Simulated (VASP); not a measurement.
Computed with PBEsol GGA, VASP's PBE PAW potentials (set 64) (plane waves; VASP).

VASP input:

POSCAR:
```
CrCl3
1
    3.0259370000     1.7470260000     6.0171810000
   -3.0259370000     1.7470260000     6.0171810000
    0.0000000000    -3.4940510000     6.0171810000
Cr Cl
2 6
Direct
  0.3334700000   0.3334700000   0.3334700000
  0.6665300000   0.6665300000   0.6665300000
  0.7189900000   0.0743600000   0.4306500000
  0.2810100000   0.9256400000   0.5693500000
  0.4306500000   0.7189900000   0.0743600000
  0.5693500000   0.2810100000   0.9256400000
  0.0743600000   0.4306500000   0.7189900000
  0.9256400000   0.5693500000   0.2810100000
```

### INCAR
```
# general
SYSTEM  = CrCl3
PREC    = Accurate
ENCUT   = 300
LREAL   = .FALSE.   # projection in real space or not
LASPH   = .TRUE.   # aspherical one-centre terms

# electronic loop
EDIFF   = 1E-6   # SCF stop (eV)
NELM    = 100   # most electronic steps
ALGO    = Normal   # blocked Davidson
LMAXMIX = 4

# smearing
ISMEAR  = -1
SIGMA   = 0.05

# functional
GGA     = PS   # PBEsol

# spin
ISPIN   = 2   # spin-polarised

# ions
IBRION  = 2   # conjugate gradients
NSW     = 50
ISIF    = 3   # ions, shape and volume
EDIFFG  = -0.01   # ionic stop

# output
LWAVE   = .FALSE.
LCHARG  = .FALSE.
LORBIT  = 11
```

### KPOINTS
```
Automatic
0
gamma
  3 3 3
0 0 0
```

POTCAR, in this order: Cr_pv Cl (PBE.64 set). Program: vasp_std. The INCAR's line for the spin-polarised start is left out here.

Output

OUTCAR:
```
 ion  position               nearest neighbor table
   1  0.333  0.333  0.333-   3 2.37   7 2.37   5 2.37   8 2.37   6 2.37   4 2.37
   2  0.667  0.667  0.667-   4 2.37   8 2.37   6 2.37   7 2.37   5 2.37   3 2.37
   3  0.719  0.074  0.431-   1 2.37   2 2.37
   4  0.281  0.926  0.569-   2 2.37   1 2.37
   5  0.431  0.719  0.074-   1 2.37   2 2.37
   6  0.569  0.281  0.926-   2 2.37   1 2.37
   7  0.074  0.431  0.719-   1 2.37   2 2.37
   8  0.926  0.569  0.281-   2 2.37   1 2.37
  LATTYP: Found a trigonal (rhomboedric) cell.
 ALAT       =     6.9580788842
 COS(alpha) =     0.6217568083
 Subroutine PRICEL returns:
 Original cell was already a primitive cell.
 Subroutine GETGRP returns: Found  6 space group operations
The static configuration has the point symmetry S_6 .
The dynamic configuration has the point symmetry S_6 .
The overall configuration has the point symmetry S_6 .
 Subroutine INISYM returns: Found  6 space group operations
 Subroutine IBZKPT returns following result:
 Found      6 irreducible k-points:

 Following reciprocal coordinates:
            Coordinates               Weight
  0.000000  0.000000  0.000000      1.000000
  0.333333 -0.000000 -0.000000      6.000000
  0.333333  0.333333 -0.000000      6.000000
 -0.333333  0.333333  0.000000      6.000000
  0.333333  0.333333  0.333333      2.000000
 -0.333333  0.333333  0.333333      6.000000
   k-points           NKPTS =      6   k-points in BZ     NKDIM =      6   number of bands    NBANDS=     42
   number of dos      NEDOS =    301   number of ions     NIONS =      8
   total plane-waves  NPLWV =  64000
   dimension x,y,z NGX =    40 NGY =   40 NGZ =   40
   dimension x,y,z NGXF=    80 NGYF=   80 NGZF=   80
   ions per type =               2   6
   PREC   = accura    normal or accurate (medium, high low for compatibility)
   ISTART =      0    job   : 0-new  1-cont  2-samecut
   ICHARG =      2    charge: 1-file 2-atom 10-const
   ISPIN  =      2    spin polarized calculation?
...
```

OSZICAR:
```
...
   4 F= -.41359921E+02 E0= -.41359921E+02  d E =-.147905E+00  mag=     6.0000
       N       E                     dE             d eps       ncg     rms          rms(c)
DAV:   1    -0.413637289763E+02   -0.38075E-02   -0.15486E-01  1012   0.223E+00    0.483E-01
DAV:   2    -0.413616386650E+02    0.20903E-02   -0.10824E-02  1044   0.846E-01    0.307E-01
DAV:   3    -0.413613414225E+02    0.29724E-03   -0.13640E-03  1214   0.335E-01    0.137E-01
DAV:   4    -0.413611791330E+02    0.16229E-03   -0.51831E-04  1058   0.166E-01    0.991E-02
DAV:   5    -0.413611700642E+02    0.90688E-05   -0.43956E-05  1194   0.371E-02    0.603E-02
DAV:   6    -0.413611665065E+02    0.35578E-05   -0.22088E-05  1162   0.288E-02    0.177E-02
DAV:   7    -0.413611671847E+02   -0.67821E-06   -0.64114E-06  1048   0.229E-02
   5 F= -.41361167E+02 E0= -.41361167E+02  d E =-.124642E-02  mag=     6.0000
       N       E                     dE             d eps       ncg     rms          rms(c)
DAV:   1    -0.413648770458E+02   -0.37105E-02   -0.18472E-01  1014   0.243E+00    0.526E-01
DAV:   2    -0.413624089474E+02    0.24681E-02   -0.12901E-02  1044   0.924E-01    0.334E-01
DAV:   3    -0.413620572484E+02    0.35170E-03   -0.16196E-03  1218   0.366E-01    0.149E-01
DAV:   4    -0.413618654603E+02    0.19179E-03   -0.61483E-04  1054   0.180E-01    0.107E-01
DAV:   5    -0.413618547112E+02    0.10749E-04   -0.52064E-05  1204   0.403E-02    0.653E-02
DAV:   6    -0.413618500538E+02    0.46574E-05   -0.26222E-05  1160   0.315E-02    0.193E-02
DAV:   7    -0.413618507318E+02   -0.67797E-06   -0.77266E-06  1040   0.250E-02
   6 F= -.41361851E+02 E0= -.41361851E+02  d E =-.192997E-02  mag=     6.0000
       N       E                     dE             d eps       ncg     rms          rms(c)
DAV:   1    -0.413625611527E+02   -0.71110E-03   -0.38085E-02  1016   0.111E+00    0.239E-01
DAV:   2    -0.413620510903E+02    0.51006E-03   -0.26820E-03  1044   0.423E-01    0.153E-01
DAV:   3    -0.413619771774E+02    0.73913E-04   -0.33650E-04  1218   0.167E-01    0.673E-02
DAV:   4    -0.413619381829E+02    0.38994E-04   -0.12723E-04  1062   0.817E-02    0.488E-02
DAV:   5    -0.413619366763E+02    0.15066E-05   -0.10745E-05  1198   0.182E-02    0.298E-02
DAV:   6    -0.413619366992E+02   -0.22921E-07   -0.54726E-06  1084   0.145E-02
   7 F= -.41361937E+02 E0= -.41361937E+02  d E =-.201594E-02  mag=     6.0000
       N       E                     dE             d eps       ncg     rms          rms(c)
DAV:   1    -0.413620522385E+02   -0.11556E-03   -0.77183E-03  1016   0.494E-01    0.108E-01
DAV:   2    -0.413619465256E+02    0.10571E-03   -0.54039E-04  1046   0.189E-01    0.689E-02
DAV:   3    -0.413619314362E+02    0.15089E-04   -0.68173E-05  1190   0.748E-02    0.304E-02
DAV:   4    -0.413619237415E+02    0.76947E-05   -0.25861E-05  1072   0.368E-02    0.223E-02
DAV:   5    -0.413619236985E+02    0.43069E-07   -0.19199E-06   778   0.831E-03
   8 F= -.41361924E+02 E0= -.41361924E+02  d E =-.200293E-02  mag=     6.0000
       N       E                     dE             d eps       ncg     rms          rms(c)
DAV:   1    -0.413619540234E+02   -0.30282E-04   -0.14350E-03  1014   0.212E-01    0.463E-02
DAV:   2    -0.413619377836E+02    0.16240E-04   -0.92850E-05  1044   0.769E-02    0.290E-02
DAV:   3    -0.413619356540E+02    0.21297E-05   -0.11006E-05  1136   0.296E-02    0.124E-02
DAV:   4    -0.413619341369E+02    0.15171E-05   -0.43188E-06   898   0.154E-02    0.863E-03
DAV:   5    -0.413619338451E+02    0.29174E-06   -0.41570E-07   516   0.418E-03
   9 F= -.41361934E+02 E0= -.41361934E+02  d E =-.201308E-02  mag=     6.0000
       N       E                     dE             d eps       ncg     rms          rms(c)
DAV:   1    -0.413619485949E+02   -0.14458E-04   -0.67518E-04  1012   0.148E-01    0.323E-02
DAV:   2    -0.413619392890E+02    0.93059E-05   -0.49767E-05  1050   0.590E-02    0.211E-02
DAV:   3    -0.413619379755E+02    0.13135E-05   -0.63914E-06  1046   0.234E-02    0.933E-03
DAV:   4    -0.413619371032E+02    0.87234E-06   -0.22606E-06   716   0.111E-02
  10 F= -.41361937E+02 E0= -.41361937E+02  d E =-.201634E-02  mag=     6.0000
       N       E                     dE             d eps       ncg     rms          rms(c)
DAV:   1    -0.413623120771E+02   -0.37410E-03   -0.55314E-02  1020   0.114E+00    0.243E-01
DAV:   2    -0.413622538252E+02    0.58252E-04   -0.32713E-03  1056   0.331E-01    0.112E-01
DAV:   3    -0.413621992894E+02    0.54536E-04   -0.20946E-04  1162   0.133E-01    0.784E-02
DAV:   4    -0.413621768206E+02    0.22469E-04   -0.76111E-05  1052   0.703E-02    0.424E-02
DAV:   5    -0.413621677107E+02    0.91100E-05   -0.18446E-05  1166   0.189E-02    0.222E-02
DAV:   6    -0.413621662244E+02    0.14863E-05   -0.23483E-06   860   0.108E-02    0.105E-02
DAV:   7    -0.413621651047E+02    0.11197E-05   -0.95592E-07   628   0.880E-03    0.288E-03
DAV:   8    -0.413621650705E+02    0.34224E-07   -0.18063E-07   534   0.235E-03
  11 F= -.41362165E+02 E0= -.41362165E+02  d E =-.227967E-03  mag=     6.0000
       N       E                     dE             d eps       ncg     rms          rms(c)
DAV:   1    -0.413621725033E+02   -0.73987E-05   -0.13819E-03  1022   0.180E-01    0.388E-02
DAV:   2    -0.413621713323E+02    0.11711E-05   -0.81274E-05  1054   0.523E-02    0.174E-02
DAV:   3    -0.413621700928E+02    0.12395E-05   -0.51862E-06   952   0.211E-02    0.121E-02
DAV:   4    -0.413621694534E+02    0.63937E-06   -0.17360E-06   650   0.114E-02
  12 F= -.41362169E+02 E0= -.41362169E+02  d E =-.232350E-03  mag=     6.0000
       N       E                     dE             d eps       ncg     rms          rms(c)
DAV:   1    -0.413629802343E+02   -0.81014E-03   -0.34308E-02  1020   0.106E+00    0.236E-01
DAV:   2    -0.413625592503E+02    0.42098E-03   -0.39354E-03  1096   0.583E-01    0.179E-01
DAV:   3    -0.413623807716E+02    0.17848E-03   -0.51674E-04  1148   0.253E-01    0.588E-02
DAV:   4    -0.413623534675E+02    0.27304E-04   -0.15657E-04  1028   0.561E-02    0.405E-02
DAV:   5    -0.413623523745E+02    0.10931E-05   -0.10789E-05  1248   0.288E-02    0.271E-02
DAV:   6    -0.413623531131E+02   -0.73863E-06   -0.42637E-06  1070   0.158E-02
  13 F= -.41362353E+02 E0= -.41362353E+02  d E =-.183660E-03  mag=     6.0000
       N       E                     dE             d eps       ncg     rms          rms(c)
DAV:   1    -0.413681764095E+02   -0.58240E-02   -0.30889E-01  1020   0.318E+00    0.708E-01
DAV:   2    -0.413643665596E+02    0.38098E-02   -0.35395E-02  1096   0.173E+00    0.533E-01
DAV:   3    -0.413628086815E+02    0.15579E-02   -0.46552E-03  1148   0.758E-01    0.178E-01
DAV:   4    -0.413625615451E+02    0.24714E-03   -0.14048E-03  1046   0.172E-01    0.122E-01
DAV:   5    -0.413625427479E+02    0.18797E-04   -0.95307E-05  1286   0.843E-02    0.810E-02
DAV:   6    -0.413625380940E+02    0.46539E-05   -0.38564E-05  1166   0.479E-02    0.287E-02
DAV:   7    -0.413625391043E+02   -0.10102E-05   -0.14906E-05  1142   0.188E-02    0.950E-03
DAV:   8    -0.413625394331E+02   -0.32883E-06   -0.10827E-06   572   0.639E-03
  14 F= -.41362539E+02 E0= -.41362539E+02  d E =-.369980E-03  mag=     6.0000
       N       E                     dE             d eps       ncg     rms          rms(c)
DAV:   1    -0.413627559663E+02   -0.21686E-03   -0.11046E-02  1020   0.601E-01    0.135E-01
DAV:   2    -0.413626202452E+02    0.13572E-03   -0.12821E-03  1098   0.334E-01    0.103E-01
DAV:   3    -0.413625631337E+02    0.57112E-04   -0.16866E-04  1148   0.144E-01    0.335E-02
DAV:   4    -0.413625541836E+02    0.89501E-05   -0.51306E-05  1026   0.318E-02    0.230E-02
DAV:   5    -0.413625522859E+02    0.18978E-05   -0.32387E-06   886   0.167E-02    0.152E-02
DAV:   6    -0.413625507442E+02    0.15417E-05   -0.16323E-06   626   0.101E-02    0.566E-03
DAV:   7    -0.413625501919E+02    0.55223E-06   -0.84249E-07   510   0.492E-03
  15 F= -.41362550E+02 E0= -.41362550E+02  d E =-.380739E-03  mag=     6.0000
```

**OUTCAR**
```
------------------------ aborting loop because EDIFF is reached ----------------------------------------
  FORCE on cell =-STRESS in cart. coord.  units (eV):
  Direction    XX          YY          ZZ          XY          YZ          ZX
  --------------------------------------------------------------------------------------
  Total       -0.0225761     -0.0225761      0.0335204      0.0000001      0.0000000      0.0000000
  in kB       -0.2011433     -0.2011434      0.2986526      0.0000008      0.0000000      0.0000000
  external PRESSURE =      -0.0345447 kB  Pullay stress =       0.0000000 kB
  volume of cell :      179.83
      direct lattice vectors                 reciprocal lattice vectors
     2.960931963  1.709495284  5.921142087     0.168865752  0.097494680  0.056295440
    -2.960931946  1.709495314  5.921142087    -0.168865751  0.097494681  0.056295440
    -0.000000017 -3.418989635  5.921142092    -0.000000001 -0.194989361  0.056295456
 POSITION                                       TOTAL-FORCE (eV/Angst)
 -----------------------------------------------------------------------------------
      0.00000      0.00000      5.92280        -0.000000     -0.000000     -0.003766
      0.00000      0.00000     11.84063         0.000000      0.000000      0.003766
      1.90902     -0.11505      7.23877         0.003618      0.001663      0.008890
     -1.90902      0.11505     10.52465        -0.003618     -0.001663     -0.008890
     -0.85488      1.71079      7.23877        -0.003249      0.002302      0.008890
      0.85488     -1.71079     10.52465         0.003249     -0.002302     -0.008890
     -1.05415     -1.59574      7.23877        -0.000369     -0.003965      0.008890
      1.05415      1.59574     10.52465         0.000369      0.003965     -0.008890
 -----------------------------------------------------------------------------------
    total drift:                               -0.000000     -0.000000      0.000000
  FREE ENERGIE OF THE ION-ELECTRON SYSTEM (eV)
  ---------------------------------------------------
  free  energy   TOTEN  =       -41.3625501919 eV

  energy  without entropy=      -41.3625501495  energy(sigma->0) =      -41.36255017

 total charge

# of ion       s       p       d       tot
------------------------------------------
    1        0.276   6.297   4.052  10.625
    2        0.276   6.297   4.052  10.625
    3        1.594   3.496   0.000   5.090
    4        1.594   3.496   0.000   5.090
    5        1.594   3.496   0.000   5.090
    6        1.594   3.496   0.000   5.090
    7        1.594   3.496   0.000   5.090
    8        1.594   3.496   0.000   5.090
--------------------------------------------------
tot         10.116  33.569   8.105  51.789

 magnetization (x)

# of ion       s       p       d       tot
------------------------------------------
    1        0.024   0.031   2.778   2.833
    2        0.024   0.031   2.778   2.833
    3       -0.000  -0.016   0.000  -0.016
    4       -0.000  -0.016   0.000  -0.016
    5       -0.000  -0.016   0.000  -0.016
    6       -0.000  -0.016   0.000  -0.016
    7       -0.000  -0.016   0.000  -0.016
    8       -0.000  -0.016   0.000  -0.016
--------------------------------------------------
tot          0.046  -0.033   5.556   5.569

 reached required accuracy - stopping structural energy minimisation
```
(Selected blocks of OUTCAR.)

**CONTCAR**
```
CrCl3
   1.00000000000000
     2.9609319631586084    1.7094952837808814    5.9211420871683256
    -2.9609319456660277    1.7094953140789122    5.9211420871683256
    -0.0000000174925759   -3.4189896352437663    5.9211420917997692
  Cr              Cl
     2     6
Direct
     0.3334264482409063    0.3334264482409063    0.3334264482408477
     0.6665735517590936    0.6665735517590936    0.6665735517591523
     0.7186619648994641    0.0739245160424594    0.4299431530276832
     0.2813380351005358    0.9260754839575404    0.5700568469723172
     0.4299431530342999    0.7186619648974629    0.0739245160368900
     0.5700568469657000    0.2813380351025372    0.9260754839631100
     0.0739245160384670    0.4299431530323088    0.7186619648969420
     0.9260754839615331    0.5700568469676912    0.2813380351030582
```

**OUTCAR**
```
 val. band max:        2.1036540245   @ k =  -0.3333   0.3333   0.3333

 cond. band min:       3.8293179869   @ k =  -0.3333   0.3333   0.0000


 Fermi energy:         2.9607159060

 spin component 1

 k-point     1 :       0.0000    0.0000    0.0000
  band No.  band energies     occupation
      1     -41.7597      1.00000
      2     -41.7597      1.00000
      3     -41.7564      1.00000
      4     -41.7513      1.00000
      5     -41.7415      1.00000
      6     -41.7415      1.00000
      7     -13.6115      1.00000
      8     -12.5508      1.00000
      9     -12.4079      1.00000
     10     -12.4079      1.00000
     11     -12.3282      1.00000
     12     -12.3282      1.00000
     13      -3.2415      1.00000
     14      -3.1803      1.00000
     15      -2.4358      1.00000
     16      -2.4358      1.00000
     17      -2.4063      1.00000
     18      -2.4063      1.00000
     19      -1.9143      1.00000
     20      -1.7714      1.00000
     21      -1.7714      1.00000
     22      -1.1890      1.00000
     23      -1.0665      1.00000
     24      -1.0665      1.00000
     25      -0.3405      1.00000
     26       0.3057      1.00000
     27       0.3057      1.00000
     28       0.6465      1.00000
     29       0.6903      1.00000
     30       0.6903      1.00000
     31       1.3116      1.00000
     32       1.6080      1.00000
     33       1.6080      1.00000
     34       1.6368      1.00000
     35       1.8990      1.00000
     36       1.8990      1.00000
     37       3.9723      0.00000
     38       3.9723      0.00000
     39       4.1625      0.00000
     40       4.1625      0.00000
     41       7.8920      0.00000
     42       7.9929      0.00000

 k-point     2 :       0.3333   -0.0000   -0.0000
  band No.  band energies     occupation
      1     -41.7607      1.00000
      2     -41.7565      1.00000
      3     -41.7553      1.00000
      4     -41.7523      1.00000
...
```

At this cut-off the stress carries a Pulay error, which pulls relaxed volumes low. Energy and stress use the plane-wave basis of the starting cell. The run has a spin-polarised start. Other spin orders were not tried in this run.

The structure comes from a computed database's CrCl3 entry (R-3); how it stands against other phases isn't given here. This run relaxes it. Symmetry was kept, so distortions that lower it aren't found. The k-mesh is coarse (spacing up to 0.43 per Å, 2π included), so the numbers may not be converged in it. The run is one of a series of settings (EDIFFG = -0.01, IBRION = 2, ISIF = 3, NSW = 50 against the base run), some of them coarse on purpose.
